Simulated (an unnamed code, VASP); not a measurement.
One calculation of CBr, two programs

The input INCAR:

```
PREC = Accurate ; ENCUT = 520
EDIFF = 1E-7 ; ISMEAR = 0
SIGMA = 0.0124 ; LREAL = F
LASPH = T ; NELM = 80
ALGO = Fast ; ISIF = 2
LWAVE = F ; LCHARG = T
GGA = RP ; LELF = T
LVHAR = T ; NBANDS = 12
```

KPOINTS

```
regular mesh
0
Gamma
  5 5 5
```

The input POSCAR:

```
CBr
1.0
    0.0000000000      2.9248050000      2.9248050000
    2.9248050000      0.0000000000      2.9248050000
    2.9248050000      2.9248050000      0.0000000000
C Br
1 1
Direct
    0.0000000000      0.0000000000      0.0000000000
    0.5000000000      0.5000000000      0.5000000000
```

Input for the unnamed code:

```yaml
crystal:
  lattice:
    - [0.0, 2.924805, 2.924805]
    - [2.924805, 0.0, 2.924805]
    - [2.924805, 2.924805, 0.0]
  atoms:
    - { symbol: C, position: [0.0, 0.0, 0.0] }
    - { symbol: Br, position: [0.5, 0.5, 0.5] }
  symmetry: { tolerance: 0.0003 }
kpoints:
  mp_grid: { grid: [5, 5, 5], shift: [0, 0, 0] }
magnetization:
  spin_polarized: false
scf:
  occupations: { method: gaussian, width: 0.0124 }
  mixing: { algorithm: anderson, beta: 0.9 }
hamiltonian:
  pseudopotentials: { kind: paw }
  xc: rpbe
basis:
  ecutwfc: 420
  xc_grid: 4
output:
  forces: true
  stress: true
  eigenvalues: true
```

The cell was built by a generator and needn't be a form met in nature.

Alike in both runs: task single point; functional RPBE; k mesh 5 × 5 × 5; occupations gaussian, width 0.0124 eV; no spin polarisation.

```csv
,VASP,unnamed code
version,VASP 6.6.1,unnamed code
potentials or method,"VASP PAW PBE potentials, release 64 (C, Br)",PAW plane waves
plane-wave cutoff (eV),520,420
valence electrons in the cell,11,11
```

|  | VASP | unnamed code | unnamed code less VASP |
| --- | --- | --- | --- |
| gap on the k mesh at the Fermi level (eV) | none | none | - |
| pressure (GPa) | -8.7 | -8.7 | 0.00 |

A gap of «none» marks a metal or a gap that the smearing closes.

Caveats: the k mesh is coarse (spacing up to 0.37 Å⁻¹), so the values aren't converged; the PAW data sets were made with another functional, which shifts forces and pressure a little (VASP); an odd number of electrons without spin polarisation forces a metal; a magnetic or distorted state may lie lower.

How long it took:

- unnamed code: 1.4 s of wall time on 1 thread of an Arm Neoverse N1, started by `dft run input.yaml --threads 1 --pin off --max-ram 2560MiB --backend cpu --events-out ev --progress --plain --runs-dir out`.

Each run was timed once on a host shared with other jobs, which can slow it. A time includes anything else that the run computed. The unnamed code was a development build. These times show the scale of the cost.
